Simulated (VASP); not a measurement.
Write the native input for VASP 6.6.1 that does the following.

```
Task                   : single point
Functional             : PBE
Dispersion             : D3(BJ)
Potentials or basis    : VASP PAW PBE potentials, release 64 (Na_pv, As, Fe)
Cutoff                 : 520 eV
k mesh                 : 10 × 10 × 1
Occupations            : gaussian, width 0.05 eV
Spin                   : no spin polarisation
Dipole correction      : yes
Further INCAR settings : ALGO = Fast; EDIFF = 1e-07; NBANDS = 29
```

The structure of NaFeAs lies in POSCAR:

```
NaFeAs
1.0
    3.9500000000      0.0000000000      0.0000000000
    0.0000000000      3.9500000000      0.0000000000
    0.0000000000      0.0000000000     22.9800000000
Na As Fe
2 2 2
Direct
    0.0000000000      0.5000000000      0.3916449086
    0.5000000000      0.0000000000      0.6083550914
    0.5000000000      0.0000000000      0.4377719756
    0.0000000000      0.5000000000      0.5622280244
    0.0000000000      0.0000000000      0.5000000000
    0.5000000000      0.5000000000      0.5000000000
```

The cell was built by a generator and needn't be a form met in nature.

One way to write it, as run:

INCAR

```
SYSTEM = NaFeAs
PREC     = Accurate       ! precision mode
ENCUT    = 520            ! plane-wave cutoff, eV
EDIFF    = 1E-7           ! SCF threshold, eV
ISMEAR   = 0              ! smearing method
SIGMA    = 0.05           ! smearing width, eV
LREAL    = .FALSE.        ! projectors in reciprocal space
LASPH    = .TRUE.         ! aspherical terms in the spheres
NELM     = 100            ! most SCF steps
ALGO     = Fast           ! electronic algorithm
ISIF     = 2              ! what is computed and relaxed
LWAVE    = .FALSE.        ! write WAVECAR
LCHARG   = .FALSE.        ! write CHGCAR
LDIPOL   = .TRUE.       
IDIPOL   = 3            
DIPOL    = 0.5 0.5 0.500
GGA      = PE             ! functional
IVDW     = 12             ! dispersion correction
NBANDS   = 29             ! bands
```

KPOINTS

```
regular mesh
0
G
  10 10 1
  0 0 0
```

Potentials or basis: VASP PAW PBE potentials, release 64 (Na_pv, As, Fe).

The run is started by

```sh
$ cat potpaw_PBE.64/Na_pv/POTCAR potpaw_PBE.64/As/POTCAR potpaw_PBE.64/Fe/POTCAR > POTCAR
$ mpirun -np 1 vasp_std > vasp.out
```

It gave:

```
Largest force              : 1.482 eV/Å
Band gap on the k mesh     : none (metal or under the smearing width)
Dispersion energy per atom : -0.236 eV
```

It took 4.3 min on 1 thread of AMD EPYC 9R45 96-Core Processor (Zen 5), with other jobs on the host, peak memory 0.5 GiB.
